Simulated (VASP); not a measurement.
# InSb(110): relaxation, ionisation energy and affinity, part 3 of 3

Aim: ionisation energy and electron affinity of InSb(110), from a slab and a bulk run lined up through core potentials.

VASP 6.6.1; r2SCAN; plane waves and PAW (In, Sb).

So far. Step 3 (Band edges of the bulk): The run ends at a pressure of -0.14 GPa. Step 4 (Surface relaxation): The run ended after 23 ionic steps, 1.318 eV below its first step, once the forces on the free atoms met EDIFFG = -0.03.

## (5) Vacuum level and density of states

A static run writes the electrostatic potential without exchange and correlation (LVHAR), which is flat in the vacuum and gives the level to count from. The dipole correction cancels the field that unlike faces would set up across the vacuum.

INCAR reads:

```
SYSTEM = InSb
PREC = Normal
ENCUT = 320
EDIFF = 1E-06
NELM = 120
ISMEAR = 0
SIGMA = 0.03
LREAL = Auto
ALGO = Normal
METAGGA = R2SCAN
LASPH = .TRUE.
NBANDS = 54
LORBIT = 11
LWAVE = .FALSE.
LCHARG = .TRUE.
KPAR = 2
IDIPOL = 3
LDIPOL = .TRUE.
DIPOL = 0.5 0.5 0.5
LVHAR = .TRUE.
LVACPOTAV = .TRUE.
NEDOS = 1500
```

POSCAR reads:

```
InSb
1.0
    4.6496308175      0.0000000000      0.0000000000
    0.0000000000      6.5755709622      0.0000000000
    0.0000000000      0.0000000000     34.5985232702
In Sb
9 9
Direct
    0.0000000000      0.0621089785      0.2474311603
    0.5000000000      0.4828710594      0.2946000563
    0.0000000000      0.9900850024      0.3665697171
    0.5000000000      0.4887027940      0.4319532109
    0.0000000000      0.9922571354      0.5000000000
    0.5000000000      0.4887027940      0.5680467891
    0.0000000000      0.9900850024      0.6334302829
    0.5000000000      0.4828710594      0.7053999437
    0.0000000000      0.0621089785      0.7525688397
    0.0000000000      0.7338342162      0.2996621584
    0.5000000000      0.2692286846      0.2226370185
    0.0000000000      0.7388839651      0.4333206263
    0.5000000000      0.2418854694      0.3640765125
    0.0000000000      0.7388839651      0.5666793737
    0.5000000000      0.2425425256      0.5000000000
    0.0000000000      0.7338342162      0.7003378416
    0.5000000000      0.2418854694      0.6359234875
    0.5000000000      0.2692286846      0.7773629815
```

KPOINTS reads:

```
Automatic mesh
0
Gamma
5 4 1
0 0 0
```

KPOINTS_OPT reads:

```
Line mode
14
Line-mode
Reciprocal
  0.00000000   0.00000000   0.00000000 GAMMA
  0.50000000   0.00000000   0.00000000 X

  0.50000000   0.00000000   0.00000000 X
  0.50000000   0.50000000   0.00000000 S

  0.50000000   0.50000000   0.00000000 S
  0.00000000   0.50000000   0.00000000 Y

  0.00000000   0.50000000   0.00000000 Y
  0.00000000   0.00000000   0.00000000 GAMMA

  0.00000000   0.00000000   0.00000000 GAMMA
  0.50000000   0.50000000   0.00000000 S
```

The projector-augmented-wave data sets are In and Sb (PBE family, release 64).

Launch:

```sh
$ mpirun -np 4 vasp_std
```

The program printed:

```text
[banner, memory and clock lines left out]
running    4 mpi-ranks, on    1 nodes
 distrk:  each k-point on    2 cores,    2 groups
 distr:  one band on    1 cores,    2 groups

 POSCAR found type information on POSCAR InSb
 POSCAR found :  2 types and      18 ions
 [... a notice as in an earlier step ...]

 LDA part: xc-table for (None), standard interpolation
 POSCAR, INCAR and KPOINTS ok, starting setup
 FFT: planning ... GRIDC
 FFT: planning ... GRID_SOFT
 FFT: planning ... GRID
 WAVECAR not read
 entering main loop
       N       E                     dE             d eps       ncg     rms          rms(c)
DAV:   1    -0.857011361636E+02   -0.85701E+02   -0.16677E+04   972   0.664E+02
DAV:   2    -0.410743213143E+03   -0.32504E+03   -0.31367E+03  1252   0.135E+02
DAV:   3    -0.442532609649E+03   -0.31789E+02   -0.31372E+02  1192   0.449E+01
DAV:   4    -0.443743354514E+03   -0.12107E+01   -0.12071E+01  1312   0.101E+01
DAV:   5    -0.443790589428E+03   -0.47235E-01   -0.47220E-01  1314   0.218E+00    0.103E+01
DAV:   6    -0.436999147919E+03    0.67914E+01   -0.18486E+00  1088   0.448E+00    0.695E+00
DAV:   7    -0.436991795728E+03    0.73522E-02   -0.20193E+00  1192   0.338E+00    0.125E+00
DAV:   8    -0.436956612723E+03    0.35183E-01   -0.30717E-01  1114   0.150E+00    0.105E+00
DAV:   9    -0.436962702398E+03   -0.60897E-02   -0.31717E-02  1192   0.443E-01    0.713E-01
DAV:  10    -0.436962797519E+03   -0.95120E-04   -0.77361E-03  1164   0.239E-01    0.482E-01
DAV:  11    -0.436967796631E+03   -0.49991E-02   -0.56499E-03  1100   0.226E-01    0.171E-01
DAV:  12    -0.436967869089E+03   -0.72459E-04   -0.16180E-04  1192   0.442E-02    0.142E-01
DAV:  13    -0.436969111135E+03   -0.12420E-02   -0.36796E-04  1122   0.586E-02    0.671E-02
DAV:  14    -0.436970050059E+03   -0.93892E-03   -0.42102E-04  1184   0.565E-02    0.344E-02
DAV:  15    -0.436970374814E+03   -0.32476E-03   -0.79748E-05  1256   0.250E-02    0.385E-02
DAV:  16    -0.436970543899E+03   -0.16909E-03   -0.31690E-05  1176   0.163E-02    0.242E-02
DAV:  17    -0.436970627621E+03   -0.83722E-04   -0.21657E-05  1192   0.128E-02    0.147E-02
DAV:  18    -0.436970681039E+03   -0.53418E-04   -0.72240E-06  1144   0.793E-03    0.601E-03
DAV:  19    -0.436970730837E+03   -0.49799E-04   -0.55865E-06  1002   0.778E-03    0.284E-03
DAV:  20    -0.436970757947E+03   -0.27110E-04   -0.54395E-06   996   0.759E-03    0.641E-03
DAV:  21    -0.436970773284E+03   -0.15337E-04   -0.10185E-06   834   0.405E-03    0.511E-03
DAV:  22    -0.436970781246E+03   -0.79620E-05   -0.42303E-07   826   0.277E-03    0.186E-03
DAV:  23    -0.436970790911E+03   -0.96648E-05   -0.98320E-07   802   0.415E-03    0.890E-04
DAV:  24    -0.436970793691E+03   -0.27804E-05   -0.28629E-07   804   0.256E-03    0.513E-04
DAV:  25    -0.436970795029E+03   -0.13371E-05   -0.14753E-07   762   0.195E-03    0.247E-04
DAV:  26    -0.436970795310E+03   -0.28181E-06   -0.11532E-07   768   0.177E-03
|                                                                             |
|           W    W    AA    RRRRR   N    N  II  N    N   GGGG   !!!           |
|           W    W   A  A   R    R  NN   N  II  NN   N  G    G  !!!           |
|           W    W  A    A  R    R  N N  N  II  N N  N  G       !!!           |
|           W WW W  AAAAAA  RRRRR   N  N N  II  N  N N  G  GGG   !            |
|           WW  WW  A    A  R   R   N   NN  II  N   NN  G    G                |
|           W    W  A    A  R    R  N    N  II  N    N   GGGG   !!!           |
|                                                                             |
|     Did not find any points to average over, which means that no vacuum     |
|     field-free region was found. Please increase the size of  your cell     |
|     in the dimension of the dipole correction to obtain accurate            |
|     workfunction values.                                                    |
|                                                                             |

   1 F= -.43697080E+03 E0= -.43697080E+03  d E =-.669063E-11
 Start KPOINTS_OPT (optional k-point list driver)
k-point batch [1-9\70]
       N       E                     dE             ncg
DAV:   1     0.637540371266E+03   -0.19280E+04      972
DAV:   2    -0.232362415674E+04   -0.29612E+04     1262
DAV:   3    -0.261458100539E+04   -0.29096E+03     1200
DAV:   4    -0.262601512276E+04   -0.11434E+02     1312
DAV:   5    -0.262637205332E+04   -0.35693E+00     1314
DAV:   6    -0.262638944947E+04   -0.17396E-01     1400
DAV:   7    -0.262638994087E+04   -0.49140E-03     1322
DAV:   8    -0.262638996295E+04   -0.22078E-04     1312
DAV:   9    -0.262638996419E+04   -0.12361E-05      930
DAV:  10    -0.262638996431E+04   -0.12251E-06      752
[...]
k-point batch [64-70\70]
       N       E                     dE             ncg
DAV:   1     0.145136390357E+04   -0.85958E+04      756
DAV:   2    -0.772775114660E+03   -0.22241E+04     1008
DAV:   3    -0.974964193679E+03   -0.20219E+03      884
DAV:   4    -0.982484112557E+03   -0.75199E+01     1056
DAV:   5    -0.982727099549E+03   -0.24299E+00     1016
DAV:   6    -0.982737481408E+03   -0.10382E-01     1072
DAV:   7    -0.982738010378E+03   -0.52897E-03     1040
DAV:   8    -0.982738031647E+03   -0.21269E-04      912
DAV:   9    -0.982738032989E+03   -0.13419E-05      712
DAV:  10    -0.982738033091E+03   -0.10193E-06      640
```

Wall time 9.5 min (4 MPI ranks of Intel Xeon Platinum 8488C (Sapphire Rapids), shared host); peak memory 1.4 GiB.

OUTCAR, selected parts (step 5):

```text
   NELECT =      72.0000    total number of electrons

 E-fermi :   0.3959

 k-point     1 :       0.0000    0.0000    0.0000
  band No.  band energies     occupation
    ...
     32      -0.0278      2.00000
     33      -0.0101      2.00000
     34       0.0660      2.00000
     35       0.1684      2.00000
     36       0.2664      2.00000
     37       0.8169      0.00000
     38       1.5419      0.00000
     39       1.7420      0.00000
     40       1.8178      0.00000
     41       1.9088      0.00000
    ...

  Total       -2.2553960     -1.7173062     -0.7132575      0.0000000      0.0000000      0.0000000
  in kB       -3.4160474     -2.6010507     -1.0803075      0.0000000      0.0000000      0.0000000
  external PRESSURE =      -2.3658019 kB  Pullay stress =       0.0000000 kB

 POSITION                                       TOTAL-FORCE (eV/Angst)
 -----------------------------------------------------------------------------------
      0.00000      0.40840      8.56075        -0.000000     -0.011115     -0.006516
      2.32482      3.17515     10.19273         0.000000      0.011370      0.025822
      0.00000      6.51037     12.68277         0.000000     -0.000101      0.004391
      2.32482      3.21350     14.94494        -0.000000      0.004234     -0.003929
      0.00000      6.52466     17.29926         0.000000     -0.017218      0.000000
      2.32482      3.21350     19.65358         0.000000      0.004234      0.003929
      0.00000      6.51037     21.91575         0.000000     -0.000101     -0.004391
      2.32482      3.17515     24.40580         0.000000      0.011370     -0.025822
      0.00000      0.40840     26.03777         0.000000     -0.011115      0.006516
      0.00000      4.82538     10.36787         0.000000      0.004469     -0.009115
      2.32482      1.77033      7.70291         0.000000     -0.002585      0.009138
      0.00000      4.85858     14.99225         0.000000      0.006791     -0.009570
      2.32482      1.59054     12.59651         0.000000      0.000764      0.015459
      0.00000      4.85858     19.60627         0.000000      0.006791      0.009570
      2.32482      1.59486     17.29926         0.000000     -0.010436      0.000000
      0.00000      4.82538     24.23066         0.000000      0.004469      0.009115
      2.32482      1.59054     22.00201        -0.000000      0.000764     -0.015459
      2.32482      1.77033     26.89561         0.000000     -0.002585     -0.009138
 -----------------------------------------------------------------------------------
    total drift:                                0.000000      0.037779      0.000001

  FREE ENERGIE OF THE ION-ELECTRON SYSTEM (eV)
  ---------------------------------------------------
  free  energy   TOTEN  =      -436.9707953104 eV

  energy  without entropy=     -436.9707953104  energy(sigma->0) =     -436.97079531

 vacuum level on the upper side and lower side of the slab         4.986         4.986

[... 9 parts as in an earlier step ...]

[... 9 further parts left out ...]
```

This step gave:

| Item | Value |
| --- | --- |
| electronic cycles | 26 |
| Fermi energy | 0.3959 eV |
| least gap on mesh and path | 0.5505 eV |
| least direct gap on mesh and path | 0.5505 eV |
| vacuum levels | 4.986, 4.986 eV |
| ionisation potentials of the upper and lower face | 4.720, 4.720 eV |
| electron affinities of the upper and lower face | 4.169, 4.169 eV |

Electronic bands along the path, in eV, zero at the valence-band top; v1 is the highest filled band, c1 the lowest empty one:

| point | v4 | v3 | v2 | v1 | c1 | c2 | c3 | c4 |
| --- | --- | --- | --- | --- | --- | --- | --- | --- |
| Γ | -0.28 | -0.20 | -0.10 | 0.00 | 0.55 | 1.28 | 1.48 | 1.55 |
| 0.46 of the way | -1.00 | -0.94 | -0.75 | -0.42 | 1.56 | 1.69 | 1.84 | 2.06 |
| X | -1.45 | -1.17 | -1.05 | -0.91 | 1.00 | 1.01 | 1.56 | 1.74 |
| 0.46 of the way | -1.24 | -1.19 | -0.96 | -0.86 | 1.18 | 1.26 | 1.87 | 1.91 |
| S | -1.15 | -1.05 | -0.78 | -0.74 | 0.82 | 1.24 | 1.34 | 2.12 |
| 0.46 of the way | -1.01 | -0.97 | -0.73 | -0.71 | 1.65 | 1.76 | 1.82 | 2.07 |
| Y | -0.92 | -0.90 | -0.81 | -0.79 | 0.81 | 0.96 | 1.05 | 1.36 |
| 0.46 of the way | -0.55 | -0.55 | -0.49 | -0.48 | 1.07 | 1.10 | 1.31 | 1.38 |
| Γ | -0.28 | -0.20 | -0.10 | 0.00 | 0.55 | 1.28 | 1.48 | 1.55 |
| 0.46 of the way | -0.93 | -0.83 | -0.54 | -0.49 | 1.35 | 1.69 | 1.78 | 2.06 |
| S | -1.15 | -1.05 | -0.78 | -0.74 | 0.82 | 1.24 | 1.34 | 2.12 |

Of the projections kept (In, Sb), the largest for each band there; the rest of the weight can lie on other orbitals:

| point | v4 | v3 | v2 | v1 | c1 | c2 | c3 | c4 |
| --- | --- | --- | --- | --- | --- | --- | --- | --- |
| Γ | Sb 0.64 | Sb 0.58 | Sb 0.60 | Sb 0.62 | In 0.55 | In 0.51 | In 0.58 | In 0.66 |
| X | Sb 0.51 | In 0.50 | Sb 0.60 | Sb 0.59 | In 0.84 | In 0.85 | In 0.67 | In 0.63 |
| S | Sb 0.51 | Sb 0.53 | Sb 0.58 | Sb 0.61 | In 0.72 | In 0.60 | In 0.70 | In 0.56 |
| Y | Sb 0.51 | Sb 0.51 | Sb 0.55 | Sb 0.56 | In 0.70 | In 0.63 | In 0.73 | In 0.57 |
| Γ | Sb 0.64 | Sb 0.58 | Sb 0.60 | Sb 0.62 | In 0.55 | In 0.51 | In 0.58 | In 0.66 |
| S | Sb 0.51 | Sb 0.53 | Sb 0.58 | Sb 0.61 | In 0.72 | In 0.60 | In 0.70 | In 0.56 |

The planar average of the electrostatic potential oscillates, so the rows of the table below give means over windows of 2.38 Å about each position, cut where the curve ends. Its maxima inside the range that stand out by 2 % of the span (Å: eV): 9.1: -1.26, 11.5: 1.14, 13.8: 0.874, 16.1: 0.98, 18.5: 0.98, 20.8: 0.874, 23.1: 1.14, 25.5: -1.26. Its minima: 7.9: -5.90, 10.3: -8.20, 12.7: -7.99, 15.0: -8.02, 17.3: -8.04, 19.6: -8.02, 21.9: -7.99, 24.3: -8.20, 26.7: -5.90.

Zero at the Fermi level. Planar average of the electrostatic potential against height; means over each step:

height (Å), planar average of the electrostatic potential (eV) and a bar from the least value:
```
     1.19       4.59 ##############################
     3.57       4.59 ##############################
     5.95       3.74 ###########################
     8.33      -3.22 ####
    10.71      -3.76 ##
    13.09      -3.55 ##
    15.47      -3.60 ##
    17.85      -3.61 ##
    20.23      -3.60 ##
    22.61      -3.63 ##
    24.99      -4.28 
    27.37      -1.03 ###########
    29.75       4.55 ##############################
    32.13       4.59 ##############################
```

Density of states in the PAW spheres, an atom over height of the layer and energy from the Fermi level.

Ten even steps from '0' (0.00 states/eV) to '9' (1.08 states/eV), each cell a mean:
```
00000000000000000
00000000000000000
11011001110011011
43132222122223134
64334433433443346
53534444444443535
34645554545554643
23444554445544432
12332443334423321
01211222222211210
01100000000000110
01100000000000110
13110110101101131
02100210101200120
15411321212311451
28822993539922882
01301551315510310
00000000000000000
00000000000000000
00000000000000000
00000000000000000
00000000000000000
```
Columns: height of the layer (Å) from 7.7 to 26.9 (not evenly spaced); rows upwards: energy from the Fermi level (eV) from -7.9 to 0.5.

Electrostatic potential energy in the cb plane at fractional x = 0.000, with atoms of In and Sb within 0.2 Å of it. With pseudopotentials it is smooth inside the atoms' cores, unlike the true potential.

Ten even steps from '0' (-58 eV) to '9' (5 eV), each cell a mean:
```
99999999999999999999875556799998643346899999
99999999999999999999987778887788754457887778
99999999999999999999999998741258876678862126
99999999999999999999999998500017998899820002
99999999999999999999999998300006999999710001
99999999999999999999999998400016999999830002
99999999999999999999999999731258999999973137
99999999999999999999999999987789999999998788
99999999999999999999999999999999999999999999
99999999999999999999999999999999999999999999
99999999999999999999999999999999999999999999
99999999999999999999999999999999999999999999
99999999999999999999999999999999999999999999
99999999999999999999998778999999999999999999
99999999999999999999976556899999998889999999
99999999999999999999864445799999876668999999
99999999999999999999854334689999754456899999
99999999999999999999864334689998643345899999
```
Columns run along c (16.0 Å, from fractional 0.00 to 0.47 of the cell; values clipped at the 3rd and 97th percentile), rows up along b (6.6 Å). Atoms in or near the plane, at fractional coordinates: In at (0.25, 0.06), In at (0.37, 0.99), Sb at (0.30, 0.73), Sb at (0.43, 0.74).

Valence density in the cb plane at fractional x = 0.000, with atoms of In and Sb within 0.2 Å of it. It is the smooth field of the valence electrons, not physical close to the nuclei.

Values in e/Å³, 10 rows by 16 columns, each cell a mean:
```
 0.00  0.00  0.00  0.00  0.00  0.00  0.01  0.05  0.13  0.25  0.24  0.21  0.06  0.15  0.23  0.23
 0.00  0.00  0.00  0.00  0.00  0.00  0.00  0.02  0.10  0.33  0.28  0.33  0.16  0.22  0.34  0.31
 0.00  0.00  0.00  0.00  0.00  0.00  0.00  0.01  0.06  0.29 -0.11  0.30  0.09  0.16  0.17  0.06
 0.00  0.00  0.00  0.00  0.00  0.00  0.00  0.00  0.03  0.24  0.28  0.22  0.04  0.08  0.29  0.30
 0.00  0.00  0.00  0.00  0.00  0.00  0.00  0.00  0.02  0.10  0.20  0.09  0.02  0.03  0.15  0.17
 0.00  0.00  0.00  0.00  0.00  0.00  0.00  0.01  0.02  0.03  0.05  0.03  0.01  0.02  0.04  0.04
 0.00  0.00  0.00  0.00  0.00  0.00  0.01  0.03  0.04  0.03  0.02  0.02  0.02  0.02  0.01  0.01
 0.00  0.00  0.00  0.00  0.00  0.00  0.01  0.07  0.12  0.07  0.02  0.03  0.07  0.05  0.01  0.01
 0.00  0.00  0.00  0.00  0.00  0.00  0.01  0.10  0.09  0.10  0.03  0.06  0.13  0.11  0.03  0.02
 0.00  0.00  0.00  0.00  0.00  0.00  0.01  0.09  0.04  0.12  0.08  0.11  0.05  0.11  0.08  0.07
```
Columns run along c (16.0 Å, from fractional 0.00 to 0.47 of the cell), rows up along b (6.6 Å). Atoms in or near the plane, at fractional coordinates: In at (0.25, 0.06), In at (0.37, 0.99), Sb at (0.30, 0.73), Sb at (0.43, 0.74).

The map of layer states is cut here 0.5 eV above the Fermi level, so it leaves out the states above that.

The vacuum level lies 4.72 eV above the highest filled level at the upper face; both faces agree, as the slab has next to no dipole.

The program found no field-free point at its default tolerance, but its printed level agrees with the flat part of the planar average.

## (6) Lining up bulk and slab

This step: band edges against the vacuum, r2SCAN; plane waves and PAW (VASP 6.6.1).

Derived from the runs above.

This step gave:

```
ionisation energy       : 4.683 eV
offset spread           : 0.002500 eV
bulk gap                : 0 eV
slab gap                : 0.5505 eV
buckling                : 0.8578 Å
tilt                    : 32.21 degree
surface energy, relaxed : 0.4643 J/m²
```

The averaged core potentials of the four middle atoms lie -3.234 eV from those of the bulk run. The Fermi level of the gapless bulk (3.537 eV), moved by that offset, is taken from the upper vacuum level (4.986 eV).

## (7) What came out

```json
{"ionisation energy": "4.68 eV", "buckling": "0.858 Å", "surface energy, relaxed": "0.464 J/m²"}
```

In words: The bulk Fermi level lies 4.68 eV below the vacuum of InSb(110); the bulk gap is closed at this level, so no affinity is given. The top layer buckles by 0.86 Å, a tilt of 32°, with Sb outermost, as the anion takes the dangling-bond electrons and the cation flattens towards sp². The surface costs 0.46 J/m². The offsets of the four middle atoms spread by 0.00 eV; a shift common to all four would not show in it. One thickness was run. Semilocal band edges put the valence top too high and the gap too small. Spin-orbit coupling, left out here, would raise the valence top further.

[Lines on the potential files, build, host, timing and source positions are cut from VASP's logs without a mark.]

[Logs are printed without paths, hosts, clocks, repeated set-up lines and the standing remarks that a program may print on its own settings, such as how far it seeks lower states.]

[Hosts, paths, dates, database ids (printed as entryN), source tags and the programs' standing remarks are cut or masked in the printed files.]

[Runs that stopped without an error message from VASP are left out.]

[In band tables of VASP the shares of atoms and orbitals are scaled to a sum of 1 inside the atoms' spheres.]
